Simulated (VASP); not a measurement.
# NbSiO4 (P1) in VASP: relaxation of cell and atoms with PBE

Aim: the relaxation of cell and atoms of NbSiO4 with PBE.

Program: VASP 6.6.1. These are calculated values, not measurements. Logs are shortened: lines on timing, memory, paths and dates and some standing lists are left out, and cuts for length are marked.

## Step 1: Starting point

The typed cell holds 12 atoms: a = 4.622 Å, b = 4.650 Å, c = 5.602 Å, α = 88.17°, β = 89.41°, γ = 89.16°.

The cell was built by a generator and needn't be a form met in nature.

## Step 2: Relaxation of cell and atoms, PBE

INCAR reads:

```
SYSTEM = NbSiO4
  PREC = Normal
  ENCUT = 520
  EDIFF = 1E-5
  ISMEAR = 0
  SIGMA = 0.15
  LREAL = Auto
  LASPH = .TRUE.
  NELM = 80
  ALGO = Fast
  ISIF = 3
  LWAVE = .FALSE.
  LCHARG = .FALSE.
  GGA = PE
  IBRION = 2
  NSW = 110
  EDIFFG = -0.03
  ISYM = 0
  KPAR = 4
```

KPOINTS reads:

```
Automatic mesh
0
G
  5 5 4
  0 0 0
```

POSCAR reads:

```
NbSiO4
1.0
    3.2919346000     -3.2444267400      0.0231573400
    3.3117722300      3.2639479000      0.0738513400
    0.0838403900      0.0431136700      5.6011757300
Nb Si O
2 2 8
Direct
    0.5062839600      0.4949110100      0.2843669400
    0.4749140300      0.4722331700      0.7115024000
    0.9861577500      0.0167941600      0.9732441100
    0.9675448500      0.0275075800      0.5023897900
    0.1915371700      0.1526838000      0.2420819400
    0.1913597600      0.2250449400      0.7760731500
    0.8166496200      0.8034718300      0.2471739000
    0.7949963800      0.8359467200      0.7857516600
    0.2557291700      0.6931688900      0.9872936500
    0.2611707200      0.7334037200      0.4777051300
    0.7398618000      0.2617725900      0.0073284200
    0.7052393100      0.2235290700      0.4958804900
```

Potentials or basis: VASP PAW PBE potentials, release 64 (Nb_sv, Si, O).

Command:

```sh
> cat potpaw_PBE.64/Nb_sv/POTCAR potpaw_PBE.64/Si/POTCAR potpaw_PBE.64/O/POTCAR > POTCAR
> mpirun -np 4 vasp_std > vasp.out
```

OUTCAR:

```text
SYSTEM = NbSiO4
   PREC = Normal
   ENCUT = 520
   EDIFF = 1E-5
   ISMEAR = 0
   LREAL = Auto
   LASPH = .TRUE.
   NELM = 80
   ISIF = 3
   GGA = PE
   IBRION = 2
   NSW = 110
   EDIFFG = -0.03
   ISYM = 0

 ion  position               nearest neighbor table
   1  0.506  0.495  0.284-  10 1.92  12 1.93   7 2.05  11 2.19   5 2.19   9 2.21   2 2.39
   2  0.475  0.472  0.712-   6 1.78  12 1.99  10 2.01   9 2.12  11 2.26   8 2.31   1 2.39
   3  0.986  0.017  0.973-  11 1.61   8 1.64   6 1.73   5 1.92   9 1.94   7 1.96   4 2.64   4 2.97

   4  0.968  0.028  0.502-  12 1.51   5 1.86  10 1.92   7 1.94   8 1.96   6 2.10   3 2.64   3 2.97

   5  0.192  0.153  0.242-   4 1.86   3 1.92   1 2.19
   6  0.191  0.225  0.776-   3 1.73   2 1.78   4 2.10
   7  0.817  0.803  0.247-   4 1.94   3 1.96   1 2.05
   8  0.795  0.836  0.786-   3 1.64   4 1.96   2 2.31
   9  0.256  0.693  0.987-   3 1.94   2 2.12   1 2.21
  10  0.261  0.733  0.478-   4 1.92   1 1.92   2 2.01
  11  0.740  0.262  0.007-   3 1.61   1 2.19   2 2.26
  12  0.705  0.224  0.496-   4 1.51   1 1.93   2 1.99

IMPORTANT INFORMATION: All symmetrisations will be switched off!
NOSYMM: (Re-)initialisation of all symmetry stuff for point group C_1.

----------------------------------------------------------------------------------------

                                     Primitive cell

  volume of cell :     120.3329

  direct lattice vectors                    reciprocal lattice vectors
     3.291934600 -3.244426740  0.023157340     0.151901620 -0.154102720 -0.001087550
     3.311772230  3.263947900  0.073851340     0.151027719  0.153214652 -0.003439969
     0.083840390  0.043113670  5.601175730    -0.002619314 -0.001383013  0.178583797

  length of vectors
     4.622085519  4.650445701  5.601969079     0.216386075  0.215164901  0.178608360

  position of ions in fractional coordinates (direct lattice)
     0.506283960  0.494911010  0.284366940
     0.474914030  0.472233170  0.711502400
     0.986157750  0.016794160  0.973244110
     0.967544850  0.027507580  0.502389790
     0.191537170  0.152683800  0.242081940
     0.191359760  0.225044940  0.776073150
     0.816649620  0.803471830  0.247173900
     0.794996380  0.835946720  0.785751660
     0.255729170  0.693168890  0.987293650
     0.261170720  0.733403720  0.477705130
     0.739861800  0.261772590  0.007328420
     0.705239310  0.223529070  0.495880490

  ion indices of the primitive-cell ions
   primitive index   ion index
                 1           1
                 2           2
                 3           3
                 4           4
                 5           5
                 6           6
                 7           7
                 8           8
                 9           9
                10          10
                11          11
                12          12

----------------------------------------------------------------------------------------

 KPOINTS: Automatic mesh

Automatic generation of k-mesh.
 Grid dimensions read from file:
 generate k-points for:    5    5    4

 Generating k-lattice:

  Cartesian coordinates                     Fractional coordinates (reciprocal lattice)
     0.030380324 -0.030820544 -0.000217510     0.200000000  0.000000000  0.000000000
     0.030205544  0.030642930 -0.000687994     0.000000000  0.200000000  0.000000000
    -0.000654828 -0.000345753  0.044645949    -0.000000000  0.000000000  0.250000000

  Length of vectors
     0.043277215  0.043032980  0.044652090

  Shift w.r.t. Gamma in fractional coordinates (k-lattice)
     0.000000000  0.000000000  0.000000000

 Subroutine IBZKPT returns following result:
 ===========================================

 Found     51 irreducible k-points:

 Following reciprocal coordinates:
            Coordinates               Weight
  0.000000  0.000000  0.000000      1.000000
  0.200000  0.000000  0.000000      2.000000
  0.400000 -0.000000  0.000000      2.000000
 -0.000000  0.200000  0.000000      2.000000
  0.200000  0.200000  0.000000      2.000000
  0.400000  0.200000  0.000000      2.000000
[... 16 lines left out ...]
 -0.200000  0.200000  0.250000      2.000000
 -0.000000  0.400000  0.250000      2.000000
 [... further k-points ...]
   k-points           NKPTS =     51   k-points in BZ     NKDIM =     51   number of bands    NBANDS=     49
   number of dos      NEDOS =    301   number of ions     NIONS =     12
   total plane-waves  NPLWV =  25088
   dimension x,y,z NGX =    28 NGY =   28 NGZ =   32
   dimension x,y,z NGXF=    56 NGYF=   56 NGZF=   64
   ions per type =               2   2   8
   NGX,Y,Z   is equivalent  to a cutoff of  10.07, 10.01,  9.50 a.u.
   NGXF,Y,Z  is equivalent  to a cutoff of  20.14, 20.02, 18.99 a.u.
 SYSTEM =  NbSiO4
   PREC   = normal    normal or accurate (medium, high low for compatibility)
   ISTART =      0    job   : 0-new  1-cont  2-samecut
   ICHARG =      2    charge: 1-file 2-atom 10-const
   ISPIN  =      1    spin polarized calculation?
   LNONCOLLINEAR =      F non collinear calculations
   LSORBIT =      F    spin-orbit coupling
   LASPH  =      T    aspherical Exc in radial PAW
   ENCUT  =  520.0 eV  38.22 Ry    6.18 a.u.   8.59  8.65 10.42*2*pi/ulx,y,z
   NELM   =     80;   NELMIN=  2; NELMDL= -5     # of ELM steps
   EDIFF  = 0.1E-04   stopping-criterion for ELM
   LREAL  =      T    real-space projection
   EDIFFG = -.3E-01   stopping-criterion for IOM
   NSW    =    110    number of steps for IOM
   IBRION =      2    ionic relax: 0-MD 1-quasi-New 2-CG
   NFREE  =      1    steps in history (QN), initial steepest desc. (CG)
   ISIF   =      3    stress and relaxation
   ISYM   =      0    0-nonsym 1-usesym 2-fastsym
   POTIM  = 0.5000    time-step for ionic-motion
   TEBEG  =    0.0;   TEEND  =   0.0 temperature during run
   PSTRESS=    0.0 pullay stress
   NELECT =      82.0000    total number of electrons
   NUPDOWN=      -1.0000    fix difference up-down
   EMIN   =  10.00;   EMAX   =-10.00  energy-range for DOS
   EFERMI =   0.00;   METHOD = LEGACY
   ISMEAR =     0;   SIGMA  =   0.15  broadening in eV -4-tet -1-fermi 0-gaus
   EFERMI_NEDOS =   21; number of points for ismear=-14 and -15
   IALGO  =     68    algorithm
   IMIX   =      4    mixing-type and parameters
     AMIX     =   0.40;   BMIX     =  1.00
     AMIX_MAG =   1.60;   BMIX_MAG =  1.00
  volume/ion in A,a.u.               =      10.03        67.67
  Fermi-wavevector in a.u.,A,eV,Ry     =   1.440626  2.722389 28.237586  2.075404
  Thomas-Fermi vector in A             =   2.559349
   LORBIT       =      0    0 simple, 1 ext, 2 COOP (PROOUT), +10 PAW based schemes
   GGA     = PE    functional components
   LHFCALC =     F    Hartree Fock is set to
   AEXX    =    0.0000 exact exchange contribution
   IVDW    =     0    specifies the selected vdW correction
   LEPSILON=     F    determine dielectric tensor
   LRPA    =     F    only Hartree local field effects (RPA)
 conjugate gradient relaxation of ions
 non-spin polarized calculation
 RMM-DIIS sequential band-by-band and
 Gauss-broadening in eV      SIGMA  =   0.15
  energy-cutoff  :      520.00
  volume of cell :      120.33
 maximum number of plane-waves:      3259
   NGX = 17   NGY = 17   NGZ = 21

--------------------------------------- Ionic step        1  -------------------------------------------

 number of electron      82.0000019 magnetization

 Free energy of the ion-electron system (eV)
  ---------------------------------------------------
  ext. energy  EPLUGINS =         0.00000000
  ---------------------------------------------------
  free energy    TOTEN  =       -96.37722878 eV

  energy without entropy =      -96.37706780  energy(sigma->0) =      -96.37714829

------------------------ aborting loop because EDIFF is reached ----------------------------------------

  FORCE on cell =-STRESS in cart. coord.  units (eV):
  Direction    XX          YY          ZZ          XY          YZ          ZX
  --------------------------------------------------------------------------------------
  -------------------------------------------------------------------------------------
  Total        0.4038791     15.4052609     12.6537685     -0.5737460     -1.0904475     -1.7944764
  in kB        5.3774646    205.1139858    168.4791262     -7.6391652    -14.5188086    -23.8926301
  external PRESSURE =     126.3235255 kB  Pullay stress =       0.0000000 kB
[... 119 lines left out ...]
  FREE ENERGIE OF THE ION-ELECTRON SYSTEM (eV)
  ---------------------------------------------------
  free  energy   TOTEN  =      -100.3762138486 eV

  energy  without entropy=     -100.3335411357  energy(sigma->0) =     -100.35487749

[... ionic steps 4 to 18 ...]

--------------------------------------- Ionic step       19  -------------------------------------------

 number of electron      82.0000123 magnetization

------------------------ aborting loop because EDIFF is reached ----------------------------------------

  FORCE on cell =-STRESS in cart. coord.  units (eV):
  Direction    XX          YY          ZZ          XY          YZ          ZX
  --------------------------------------------------------------------------------------
  -------------------------------------------------------------------------------------
  Total        0.0490204      0.0788842      0.0644914      0.0169566     -0.0066098      0.0006575
  in kB        0.6629458      1.0668208      0.8721736      0.2293187     -0.0893906      0.0088914
  external PRESSURE =       0.8673134 kB  Pullay stress =       0.0000000 kB
[... 77 lines left out ...]
  energy  without entropy=     -101.5147652918  energy(sigma->0) =     -101.52977937

--------------------------------------- Ionic step       21  -------------------------------------------

 number of electron      82.0000124 magnetization

 Free energy of the ion-electron system (eV)
  ---------------------------------------------------
  ext. energy  EPLUGINS =         0.00000000
  ---------------------------------------------------
  free energy    TOTEN  =      -101.54479652 eV

  energy without entropy =     -101.51476881  energy(sigma->0) =     -101.52978267

 E-fermi :   8.7008     XC(G=0): -11.7086

 val. band max:        8.6604579132   @ k =  -0.4000   0.4000   0.2500
 cond. band min:       8.7451115560   @ k =  -0.2000  -0.4000   0.2500
 fundamental gap:      0.0846536427
 Fermi energy:         8.7008499142

 k-point     1 :       0.0000    0.0000    0.0000
  band No.  band energies     occupation
      1     -48.0778      2.00000
      2     -47.9259      2.00000
      3     -24.8661      2.00000
      4     -24.3605      2.00000
      5     -24.2213      2.00000
      6     -24.1923      2.00000
[... 1237 lines left out ...]
     48      13.4334      0.00000
     49      13.7102      0.00000

 [... further k-points ...]
[... 5 lines left out ...]
  --------------------------------------------------------------------------------------
  -------------------------------------------------------------------------------------
  Total       -0.1064552      0.0216540     -0.0294953     -0.0045666      0.0069021     -0.0047777
  in kB       -1.4391158      0.2927303     -0.3987325     -0.0617334      0.0933064     -0.0645875
  external PRESSURE =      -0.5150393 kB  Pullay stress =       0.0000000 kB
[... 27 lines left out ...]
  FREE ENERGIE OF THE ION-ELECTRON SYSTEM (eV)
  ---------------------------------------------------
  free  energy   TOTEN  =      -101.5447965159 eV

  energy  without entropy=     -101.5147688143  energy(sigma->0) =     -101.52978267

 reached required accuracy - stopping structural energy minimisation
```

Run time: 11 min. Hardware: 4 MPI ranks of Intel Xeon Platinum 8488C (Sapphire Rapids), shared host; peak memory 0.3 GiB.

What came out:

```
Free energy                            : -101.5448 eV
Relaxed volume                         : 9.88 Å³/atom
Relaxed cell                           : a = 4.615 Å, b = 4.615 Å, c = 5.565 Å, α = 89.99°, β = 90.00°, γ = 90.94°
Space group after relaxing (to 0.05 Å) : Cmmm (No. 65)
Energy gained by relaxing              : 430.6 meV/atom
Ionic steps                            : 21
Pressure after relaxing                : -0.1 GPa
Largest force after relaxing           : 0.024 eV/Å
Band gap on the k mesh                 : none (metal or under the smearing width)
```

Forces in eV/Å, atoms in the order of the input:
```
Nb  -0.005 -0.007  0.000
Nb  -0.001 -0.010  0.002
Si   0.000 -0.005 -0.008
Si   0.005  0.003  0.015
O   -0.007 -0.007 -0.001
O    0.014  0.001 -0.002
O   -0.001 -0.008  0.007
O   -0.003  0.004  0.000
O   -0.007  0.007 -0.001
O    0.010 -0.001 -0.001
O   -0.019  0.015 -0.002
O    0.014  0.007 -0.009
```

Step by step:
| step | energy change (eV) | largest force (eV/Å) | pressure (GPa) | volume (Å³) |
| --- | --- | --- | --- | --- |
| 1 | 0.0000 | 10.6721 | 12.63 | 120.33 |
| 2 | 0.0250 | 10.4667 | -7.33 | 134.49 |
| 3 | -3.9990 | 2.0331 | -12.24 | 126.58 |
| 4 | -4.0182 | 2.1566 | -11.80 | 126.27 |
| 5 | -4.0269 | 2.2857 | -11.23 | 125.93 |
| 6 | -4.6885 | 2.1816 | 9.26 | 115.52 |
| 7 | -4.7464 | 1.6403 | 3.83 | 117.68 |
| 8 | -5.0602 | 0.8556 | 1.33 | 117.98 |
| 9 | -5.0605 | 0.8761 | 1.28 | 117.99 |
| 10 | -5.1337 | 0.3770 | -1.60 | 119.20 |
| 11 | -5.1359 | 0.3764 | -1.21 | 119.02 |
| 12 | -5.1566 | 0.2378 | 0.76 | 118.21 |
| 13 | -5.1567 | 0.2371 | 0.92 | 118.15 |
| 14 | -5.1645 | 0.1644 | -0.25 | 118.63 |
| 15 | -5.1645 | 0.1497 | -0.25 | 118.61 |
| 16 | -5.1669 | 0.0580 | -0.04 | 118.53 |
| 17 | -5.1669 | 0.0595 | -0.05 | 118.53 |
| 18 | -5.1674 | 0.0352 | 0.09 | 118.47 |
| 19 | -5.1674 | 0.0346 | 0.09 | 118.47 |
| 20 | -5.1676 | 0.0300 | -0.02 | 118.53 |
| 21 | -5.1676 | 0.0242 | -0.05 | 118.52 |

Final structure:
```cif
data_structure
_symmetry_space_group_name_H-M 'P 1'
_symmetry_Int_Tables_number 1
_cell_length_a 4.6150
_cell_length_b 4.6150
_cell_length_c 5.5654
_cell_angle_alpha 89.995
_cell_angle_beta 89.995
_cell_angle_gamma 90.938
_cell_volume 118.52
loop_
_atom_site_label
_atom_site_type_symbol
_atom_site_fract_x
_atom_site_fract_y
_atom_site_fract_z
_atom_site_occupancy
Nb1 Nb 0.49095 0.49505 0.24923 1
Nb2 Nb 0.49094 0.49515 0.74921 1
Si1 Si 0.99097 0.99523 0.99927 1
Si2 Si 0.99084 0.99499 0.49918 1
O1 O 0.17427 0.17829 0.24920 1
O2 O 0.17429 0.17799 0.74914 1
O3 O 0.80754 0.81194 0.24917 1
O4 O 0.80766 0.81174 0.74931 1
O5 O 0.26145 0.72467 0.99929 1
O6 O 0.26101 0.72434 0.49921 1
O7 O 0.72109 0.26582 0.99924 1
O8 O 0.72045 0.26527 0.49935 1
```
